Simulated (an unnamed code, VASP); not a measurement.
## Cross-check of K3SCl between VASP and the unnamed code

Wanted: the spread between two codes on one cell, functional and k mesh. The cell is generated by rule, not measured, and may not be a known phase. Of the first pair: The two relaxations start from unlike cells of this crystal (the structure described is the unnamed code's start), so only their ends are compared.

Method: plane waves, with VASP 6.6.1 beside it; PBE, in the unnamed code.

### Step 1. Starting point

Symmetry: Pm-3m, No. 221, cubic system. Conventional cell: a = 6.065 Å, b = 6.065 Å, c = 6.065 Å, α = 90.00°, β = 90.00°, γ = 90.00°. Nearest to Cl lie 12 K at 4.29 Å. Nearest to S lie 6 K at 3.03 Å. K has 2 S at 3.03 Å nearest. It derives from Cl1K3S1. Farther neighbours and most contacts between anions are not listed.

Structure file:

```xyz
5
Lattice="6.0647 0.0000 0.0000 0.0000 6.0647 0.0000 0.0000 0.0000 6.0647" Properties=species:S:1:pos:R:3 pbc="T T T"
Cl    0.0000    0.0000    0.0000
S     3.0323    3.0323    3.0323
K     3.0323    3.0323    0.0000
K     3.0323    0.0000    3.0323
K     0.0000    3.0323    3.0323
```

### Step 2. VASP: relaxation of cell and atoms, PBE

The relaxed volume is the usual yardstick between codes: in a stiff, nearly cubic crystal its relative difference is about their pressure difference at one cell divided by the bulk modulus.

Lines of VASP's logs that name or quote its potential files are left out.

Contents of INCAR:

```
SYSTEM = K3SCl
PREC = Accurate
ENCUT = 500
EDIFF = 1E-07
NELM = 120
ISMEAR = -1
SIGMA = 0.02
LREAL = .FALSE.
ALGO = Normal
GGA = PE
NBANDS = 26
LORBIT = 11
LWAVE = .FALSE.
LCHARG = .FALSE.
ISIF = 3
IBRION = 2
NSW = 80
EDIFFG = -0.005
LASPH = .TRUE.
GGA_COMPAT = .FALSE.
NELMIN = 4
EFERMI = MIDGAP
KPAR = 2
```

Contents of POSCAR:

```
K3SCl
1.0
    5.9798779520      0.0000000000      0.0000000000
    0.0000000000      5.9798779520      0.0000000000
    0.0000000000      0.0000000000      5.9798779520
Cl S K
1 1 3
Direct
    0.0000000000      0.0000000000      0.0000000000
    0.5000000000      0.5000000000      0.5000000000
    0.5000000000      0.5000000000      0.0000000000
    0.5000000000      0.0000000000      0.5000000000
    0.0000000000      0.5000000000      0.5000000000
```

Contents of KPOINTS:

```
Automatic mesh
0
Gamma
4 4 4
0 0 0
```

Potentials, in the order of the species: Cl, S and K_sv (PBE family, release 64).

Launch:

```console
mpirun -np 2 vasp_std
```

Numbers of over 12 decimals in the logs are rounded to 6 here.

Log:

```text
[banner, memory and clock lines left out]
running    2 mpi-ranks, on    1 nodes
 distrk:  each k-point on    1 cores,    2 groups
 distr:  one band on    1 cores,    1 groups

 POSCAR found type information on POSCAR ClS K
 POSCAR found :  3 types and       5 ions
 LDA part: xc-table for (Slater+PW92), standard interpolation
 POSCAR, INCAR and KPOINTS ok, starting setup
 FFT: planning ... GRIDC
 FFT: planning ... GRID_SOFT
 FFT: planning ... GRID
 WAVECAR not read
 entering main loop
       N       E                     dE             d eps       ncg     rms          rms(c)
DAV:   1     0.296031844520E+03    0.29603E+03   -0.17257E+04   520   0.125E+03
DAV:   2     0.916155852813E+01   -0.28687E+03   -0.28098E+03   680   0.336E+02
DAV:   3    -0.170548115236E+02   -0.26216E+02   -0.26166E+02   734   0.847E+01
DAV:   4    -0.178700234020E+02   -0.81521E+00   -0.81338E+00   762   0.158E+01
DAV:   5    -0.179168382235E+02   -0.46815E-01   -0.46810E-01   762   0.247E+00    0.702E+00
DAV:   6    -0.154990270796E+02    0.24178E+01   -0.47719E+00   532   0.821E+00    0.582E+00
DAV:   7    -0.152569117027E+02    0.24212E+00   -0.23110E+00   614   0.464E+00    0.515E+00
DAV:   8    -0.152726250480E+02   -0.15713E-01   -0.29887E-01   584   0.223E+00    0.154E+00
DAV:   9    -0.152769183397E+02   -0.42933E-02   -0.82569E-02   584   0.127E+00    0.478E-01
DAV:  10    -0.152839102555E+02   -0.69919E-02   -0.94079E-03   618   0.454E-01    0.451E-01
DAV:  11    -0.152883437660E+02   -0.44335E-02   -0.49464E-03   530   0.387E-01    0.113E-01
DAV:  12    -0.152885072528E+02   -0.16349E-03   -0.92442E-04   678   0.103E-01    0.324E-02
DAV:  13    -0.152885948512E+02   -0.87598E-04   -0.13391E-04   552   0.567E-02    0.333E-02
DAV:  14    -0.152886020881E+02   -0.72369E-05   -0.19062E-05   732   0.220E-02    0.102E-02
DAV:  15    -0.152886015831E+02    0.50500E-06   -0.62430E-06   606   0.841E-03    0.274E-03
DAV:  16    -0.152886016601E+02   -0.76974E-07   -0.77825E-07   654   0.285E-03
   1 F= -.15288602E+02 E0= -.15288602E+02  d E =-.152886E+02
 curvature:   0.00 expect dE= 0.000E+00 dE for cont linesearch  0.000E+00
 trial: gam= 0.00000 g(F)=  0.000E+00 g(S)=  0.243E-04 ort = 0.000E+00 (trialstep = 0.100E+01)
 search vector abs. value=  0.243E-04
 bond charge predicted
       N       E                     dE             d eps       ncg     rms          rms(c)
DAV:   1    -0.152888032119E+02   -0.20163E-03   -0.43857E-03   536   0.498E-01    0.939E-02
DAV:   2    -0.152886466149E+02    0.15660E-03   -0.44003E-04   696   0.140E-01    0.353E-02
DAV:   3    -0.152886115964E+02    0.35018E-04   -0.88894E-05   746   0.599E-02    0.266E-02
DAV:   4    -0.152886144262E+02   -0.28298E-05   -0.76879E-06   820   0.113E-02    0.130E-02
DAV:   5    -0.152886180213E+02   -0.35950E-05   -0.55871E-06   880   0.101E-02    0.264E-03
DAV:   6    -0.152886182643E+02   -0.24301E-06   -0.19866E-07   446   0.287E-03    0.105E-03
DAV:   7    -0.152886186266E+02   -0.36235E-06   -0.22273E-08   274   0.118E-03    0.450E-04
DAV:   8    -0.152886188274E+02   -0.20079E-06   -0.78199E-09   266   0.555E-04    0.206E-04
DAV:   9    -0.152886188243E+02    0.31050E-08   -0.37578E-09   266   0.331E-04
   2 F= -.15288619E+02 E0= -.15288619E+02  d E =-.171642E-04
 trial-energy change:   -0.000017  1 .order   -0.000018   -0.000024   -0.000011
 step:   1.8573(harm=  1.8573)  dis= 0.00000  next Energy=   -15.288624 (dE=-0.226E-04)
 reached required accuracy - stopping structural energy minimisation
```

From OUTCAR (step 2):

```text
ion  position               nearest neighbor table
   1  0.000  0.000  0.000-
   2  0.500  0.500  0.500-   3 2.99   4 2.99   5 2.99   3 2.99   4 2.99   5 2.99
   3  0.500  0.500  0.000-   2 2.99   2 2.99
   4  0.500  0.000  0.500-   2 2.99   2 2.99
   5  0.000  0.500  0.500-   2 2.99   2 2.99

  LATTYP: Found a simple cubic cell.
 ALAT       =     5.9798779520

 Subroutine GETGRP returns: Found 48 space group operations
 (whereof 48 operations were pure point group operations)

The static configuration has the point symmetry O_h .

 Found     10 irreducible k-points:

   k-points           NKPTS =     10   k-points in BZ     NKDIM =     10   number of bands    NBANDS=     26

   dimension x,y,z NGX =    48 NGY =   48 NGZ =   48
   dimension x,y,z NGXF=    96 NGYF=   96 NGZF=   96

   ENCUT  =  500.0 eV  36.75 Ry    6.06 a.u.  10.90 10.90 10.90*2*pi/ulx,y,z

   NELECT =      40.0000    total number of electrons

 k-points in reciprocal lattice and weights: Automatic mesh
   0.00000000  0.00000000  0.00000000       0.016
   0.25000000  0.00000000  0.00000000       0.094
   0.50000000  0.00000000  0.00000000       0.047
   0.25000000  0.25000000  0.00000000       0.188
   0.50000000  0.25000000  0.00000000       0.188
   0.50000000  0.50000000  0.00000000       0.047
   0.25000000  0.25000000  0.25000000       0.125
   0.50000000  0.25000000  0.25000000       0.188
   0.50000000  0.50000000  0.25000000       0.094
   0.50000000  0.50000000  0.50000000       0.016

 average (electrostatic) potential at core
       1 -94.9391       2 -89.5770       3 -37.8270       4 -37.8270       5 -37.8270

 E-fermi :   0.0559

 k-point     1 :       0.0000    0.0000    0.0000
  band No.  band energies     occupation
    ...
     16      -2.6102      2.00000
     17      -2.6102      2.00000
     18      -0.8577      2.00000
     19      -0.8577      2.00000
     20      -0.8577      2.00000
     21       0.9696      0.00000
     22       3.2824      0.00000
     23       3.2824      0.00000
     24       4.0584      0.00000
     25       4.0584      0.00000
    ...

 k-point     2 :       0.2500    0.0000    0.0000
  band No.  band energies     occupation
    ...
     16      -2.6102      2.00000
     17      -2.6102      2.00000
     18      -1.2484      2.00000
     19      -0.8977      2.00000
     20      -0.8977      2.00000
     21       1.4595      0.00000
     22       3.2838      0.00000
     23       3.5838      0.00000
     24       4.1990      0.00000
     25       4.2541      0.00000
    ...

 k-point     3 :       0.5000    0.0000    0.0000
  band No.  band energies     occupation
    ...
     16      -2.6101      2.00000
     17      -2.6101      2.00000
     18      -1.5760      2.00000
     19      -0.9365      2.00000
     20      -0.9365      2.00000
     21       2.3937      0.00000
     22       2.5931      0.00000
     23       4.0758      0.00000
     24       4.3919      0.00000
     25       4.4793      0.00000
    ...

  Total       -0.0133731     -0.0133731     -0.0133731     -0.0000000     -0.0000000      0.0000000
  in kB       -0.1002839     -0.1002839     -0.1002839     -0.0000000     -0.0000000      0.0000000
  external PRESSURE =      -0.1002839 kB  Pullay stress =       0.0000000 kB

  energy-cutoff  :      500.00
  volume of cell :      213.65
      direct lattice vectors                 reciprocal lattice vectors
     5.978206376  0.000000000  0.000000000     0.167274252 -0.000000000  0.000000000
     0.000000000  5.978206376  0.000000000    -0.000000000  0.167274252 -0.000000000
    -0.000000000  0.000000000  5.978206376    -0.000000000 -0.000000000  0.167274252

 POSITION                                       TOTAL-FORCE (eV/Angst)
 -----------------------------------------------------------------------------------
      0.00000      0.00000      0.00000         0.000000     -0.000000      0.000000
      2.98910      2.98910      2.98910         0.000000     -0.000000      0.000000
      2.98910      2.98910      0.00000         0.000000     -0.000000      0.000000
      2.98910      0.00000      2.98910        -0.000000      0.000000      0.000000
     -0.00000      2.98910      2.98910        -0.000000      0.000000      0.000000
 -----------------------------------------------------------------------------------
    total drift:                                0.000000      0.000000     -0.000000

  FREE ENERGIE OF THE ION-ELECTRON SYSTEM (eV)
  ---------------------------------------------------
  free  energy   TOTEN  =       -15.2886188243 eV

  energy  without entropy=      -15.2886188243  energy(sigma->0) =      -15.28861882

 reached required accuracy - stopping structural energy minimisation

 total charge
# of ion       s       p       d       tot
------------------------------------------
    1        1.590   3.502   0.000   5.092
    2        1.316   2.433   0.000   3.750
    3        1.962   5.578   0.029   7.569
    4        1.962   5.578   0.029   7.569
    5        1.962   5.578   0.029   7.569
--------------------------------------------------
tot          8.793  22.670   0.087  31.550

[... 3 further parts left out ...]
```

The run keeps the 48 symmetry operations of its start, so it cannot find a distortion of lower symmetry.

### Step 3. The unnamed code: relaxation of cell and atoms, PBE

The unnamed code runs on its default PAW (the set named soft_2) files.

Its own start cell and the same functional, mesh and smearing now go to the unnamed code, which takes its cutoff from its data sets.

Contents of input.yaml:

```yaml
crystal:
  lattice:
    - [6.06465728, 0.0, 0.0]
    - [0.0, 6.06465728, 0.0]
    - [0.0, 0.0, 6.06465728]
  atoms:
    - { symbol: Cl, position: [0.0, 0.0, 0.0] }
    - { symbol: S, position: [0.5, 0.5, 0.5] }
    - { symbol: K, position: [0.5, 0.5, 0.0] }
    - { symbol: K, position: [0.5, 0.0, 0.5] }
    - { symbol: K, position: [0.0, 0.5, 0.5] }
kpoints:
  mp_grid: { grid: [4, 4, 4] }
hamiltonian:
  xc: pbe
scf:
  occupations: { method: fermi_dirac, width: 0.02 }
relax:
  f_tol: 0.01
  max_steps: 100
  cell: {}
```

Launch:

```console
dft run input.yaml --threads 4 --pin off --max-ram 17510MiB --backend cpu --events-out ev --progress --plain --runs-dir out
```

Log:

```text
Engine: dft, aarch64-unknown-linux-gnu
Pseudopotentials: kind: paw
Pseudopotential: Cl, paw, valence charge 7, recommended cutoff 420 eV (normal), Cl.paw
Pseudopotential: S, paw, valence charge 6, recommended cutoff 420 eV (normal), S.paw
Pseudopotential: K, paw, valence charge 9, recommended cutoff 420 eV (normal), K.paw
Functional definition: PBE
  parameter kappa = 0.804
  parameter beta = 0.066725
  exchange = pbe_x(kappa = kappa, mu = beta*pi^2/3)
  correlation = pbe_c(beta = beta)
Crystal: 5 atoms, lattice volume = 223.059 Å³
Basis set: ecut = 420 eV, 4385 PW (Γ), exchange–correlation on 90×90×90 points (8 copies of the dense FFT grid, shifted against one another)
Bands: 25, of which v1, the nominal top of the filled ones, is band 20 counted from 1 (19 counted from 0)
Symmetry: 48 space group operations
Space group: Pm-3m (ITA 221), of the structure as read, at distance tolerance 6.1e-5 Å
k-points: 10 of 64
Non-local potential: Cl, projectors of the file, l = 0: 2, l = 1: 2, l = 2: 2
Non-local potential: S, projectors of the file, l = 0: 2, l = 1: 2, l = 2: 2
Non-local potential: K, projectors of the file, l = 0: 3, l = 1: 2, l = 2: 2
PAW form: soft (Blöchl's): semilocal exchange-correlation on the pseudo side does not see the compensation charge
PAW one-centre angular grid: Cl, 110 points (default); XC on 64 Gauss nodes
PAW one-centre angular grid: S, 110 points (default); XC on 64 Gauss nodes
PAW one-centre angular grid: K, 110 points (default); XC on 64 Gauss nodes
Initial density: superposition of atomic densities (neutral atoms: chi_scale 0, normalization atom), corrected by the library's trained network
Initial wavefunctions: pseudopotential atomic-orbital guess
Functional: x = pbe(κ = 0.804, μ = 0.219515), c = pbe(β = 0.066725)
SCF iter   1: F=—  HF=-6601.128840 eV  |F-HF|=—  |Δ(HF+E_count)|=         —  Δρ=1.14e-3  dr2=8.78e-3  ethr=1.77e-3  ⟨swp⟩=7.5  Hψ=1366  notcnv=0
preconditioner: auto → Resta (q_TF=auto, 2.049 Å⁻¹)  ε∞=2.2  [insulator: Δε(μ)=1.798 eV  Ē_g=13.189 eV  σ=0.020 eV  W_gap=1.00  n_scr=26 (ndim 8)  ℏωp=14.5 eV  f_vac=0.245  D(μ)=0.00/eV (n_scr^D=0)  ε∞_Penn≈2.2]
SCF iter   2: F=—  HF=-6601.126147 eV  |F-HF|=—  |Δ(HF+E_count)|=   2.69e-3  Δρ=4.41e-4  dr2=1.25e-3  ethr=2.20e-5  ⟨swp⟩=2.6  Hψ=472  notcnv=0  defer=9
SCF iter   3: F=—  HF=-6601.126197 eV  |F-HF|=—  |Δ(HF+E_count)|=   4.99e-5  Δρ=2.15e-4  dr2=3.61e-4  ethr=3.14e-6  ⟨swp⟩=2.2  Hψ=300  notcnv=0  defer=9
SCF iter   4: F=—  HF=-6601.126315 eV  |F-HF|=—  |Δ(HF+E_count)|=   1.19e-4  Δρ=7.24e-5  dr2=2.28e-5  ethr=9.01e-7  ⟨swp⟩=2.0  Hψ=339  notcnv=0  defer=9
SCF iter   5: F=—  HF=-6601.126122 eV  |F-HF|=—  |Δ(HF+E_count)|=   1.94e-4  Δρ=2.37e-5  dr2=1.75e-6  ethr=5.70e-8  ⟨swp⟩=2.0  Hψ=311  notcnv=0  defer=9
SCF iter   6: F=-6601.126124 eV  HF=-6601.126124 eV  |F-HF|=1.98e-7  |Δ(HF+E_count)|=   2.51e-6  Δρ=4.23e-6  dr2=6.24e-8  ethr=2.50e-10  ⟨swp⟩=3.0  Hψ=961  notcnv=0
SCF 1 converged in 6 iterations: F = -6601.126124 eV  dr2 = 6.24e-8
  greatest PAW one-centre occupation: 0.987 electrons in one spin orbital (limit 2), on the K atom at site 4 (counted from 0), in its partial waves of l = 0
relax step   1: F+E_penalty+E_count = -6601.12612427 eV  Δ(F+E_penalty+E_count) = +0.000e0 eV  max|allowed force component| = 2.647e-29 eV/Å  Δτ_max = 0.0000 Å  P = -0.504 GPa  Ω = 223.059 Å³  (6 SCF iters, dr2 threshold 1.00e-7 eV, accepted)
[...]
relax step   2: F+E_penalty+E_count = -6601.13446158 eV  Δ(F+E_penalty+E_count) = -8.337e-3 eV  max|allowed force component| = 3.266e-29 eV/Å  Δτ_max = 0.0000 Å  P = -0.358 GPa  Ω = 219.972 Å³  energy of the carried Pulay correction = +1.639e-5 eV  (5 SCF iters, dr2 threshold 5.00e-7 eV, accepted)
[...]
relax step   3: F+E_penalty+E_count = -6601.14213656 eV  Δ(F+E_penalty+E_count) = -7.675e-3 eV  max|allowed force component| = 1.888e-29 eV/Å  Δτ_max = 0.0000 Å  P = +0.030 GPa  Ω = 212.772 Å³  energy of the carried Pulay correction = +5.554e-5 eV  (6 SCF iters, dr2 threshold 3.20e-7 eV, accepted)
[...]
relax step   4: F+E_penalty+E_count = -6601.14208099 eV  Δ(F+E_penalty+E_count) = +5.557e-5 eV  max|allowed force component| = 3.313e-29 eV/Å  Δτ_max = 0.0000 Å  P = +0.030 GPa  Ω = 212.772 Å³  stress off target by 2.99e-2 GPa  SCF on the basis re-selected at this cell (its energy is not comparable with the rows above)  (6 SCF iters)
basis re-selected at this cell: Δ(F+E_penalty+E_count) = +5.557e-5 eV, ΔP = -0.000 GPa vs the last step (what re-selecting the basis moved, of the pressure what is left beyond the Pulay correction that the steps carried, after the strain that the cell walked since its last selection, with what the two solves' SCF thresholds leave and, on support functions, any second-order correction that the steps lacked; it is no measure of the basis error at this ecutwfc). The dense FFT grid was sized anew with the basis: this SCF ran on 40×40×40 points, the steps before it on 45×45×45, so part of this shift can come from that change (see relax.cell in the input reference). [rest of the remark cut]
SCF converged after 6 iterations
Free energy (F): -6601.142081 eV
Harris-Foulkes:  -6601.142081 eV  (|F-HF|=5.46e-12)
Internal energy: -6601.142081 eV  (E = F + TS)
E sigma→0 (E₀):  -6601.142081 eV
Fermi energy:    2.290604 eV
--- Per-component energies (eV) ---
  E_band       = -420.886268
  E_kinetic    = 1030.486437
  E_local      = -2572.428250  (includes V_loc(G=0)·N_el)
  E_nonlocal   = 94.724060
  E_hartree    = 910.124939
  E_xc         = -610.911820
  E_vxc        = -705.526584  (∫ρ·V_xc dr)
  E_paw        = -3605.078428  (= ΣΔE_a)
  E_vpaw       = -88.391859  (= ΣTr[D̂ρ^β])
  E_aug_tail   = 0.000081  (compensation charges beyond the density's cutoff)
  E_ewald      = -1848.059100
  E_smearing   = -0.000000  (= −TS)
  E_closure    = 0.000000  (closes the sum)
  Σ components = -6601.142081   (vs F -6601.142081, Δ=0.00e0)
--- Forces (eV/Å), atoms counted from 1 ---
  atom   1  Cl    -0.00000000     0.00000000    -0.00000000
  atom   2  S      0.00000000    -0.00000000     0.00000000
  atom   3  K      0.00000000     0.00000000     0.00000000
  atom   4  K      0.00000000     0.00000000     0.00000000
  atom   5  K      0.00000000     0.00000000     0.00000000
  max |Σ_I F_I| component: 1.37e-28 eV/Å
--- Stress (GPa, compression-positive) ---
        0.029853       0.000000      -0.000000
        0.000000       0.029853       0.000000
       -0.000000       0.000000       0.029853
  P = ⅓ Tr σ = 0.0299 GPa (0.299 kbar)
--- Relaxed structure (3 steps of the walk, 3 accepted, 1 SCFs on fresh bases) ---
  F+E_penalty+E_count = -6601.14208099 eV   max|allowed force component| = 3.313e-29 eV/Å   (the final SCF, on the basis selected at the relaxed cell)
  cell:  # Å, volume = 212.7721 Å³
    - [5.969962, 0, 0]
    - [0, 5.969962, 0]
    - [0, 0, 5.969962]
  atoms:
    - { symbol: Cl, position: [0, 0, 0] }
    - { symbol: S, position: [0.500000, 0.500000, 0.500000] }
    - { symbol: K, position: [0.500000, 0.500000, 0] }
    - { symbol: K, position: [0.500000, 0, 0.500000] }
    - { symbol: K, position: [0, 0.500000, 0.500000] }
```

It took 3.5 s on 4 threads of Arm Neoverse V2, shared host; peak memory 0.5 GiB.

In the SCF lines HF is the Harris–Foulkes energy and dr2 the Hartree energy of the density residual, in eV; the loop may stop once dr2 is under the threshold and the program's other checks hold. Hψ counts applications of the Hamiltonian.

### Step 4. Comparison

Known differences besides the potentials themselves: the cutoff is 420 eV in the unnamed code and 500 eV in VASP; the unnamed code adds a Pulay correction to the stress that steers its cell, VASP none. Total energies have different zeros and are not compared.

Compared:

| quantity | unnamed code | VASP | difference |
| --- | --- | --- | --- |
| volume (Å³) | 212.77 | 213.65 | -0.41 % |
| edge a after relaxation, in the typed setting (Å) | 5.970 | 5.978 | -0.14 % |

(Part 1 of 2 ends here.)

[Lines on the potential files, build, host, timing and source positions are cut from VASP's logs without a mark.]

[Logs are printed without paths, hosts, clocks, repeated set-up lines and the standing remarks that a program may print on its own settings, such as how far it seeks lower states.]

[Hosts, paths, dates, database ids (printed as entryN), source tags and the programs' standing remarks are cut or masked in the printed files.]

[VASP runs that did not converge can be left out without a line of their own.]
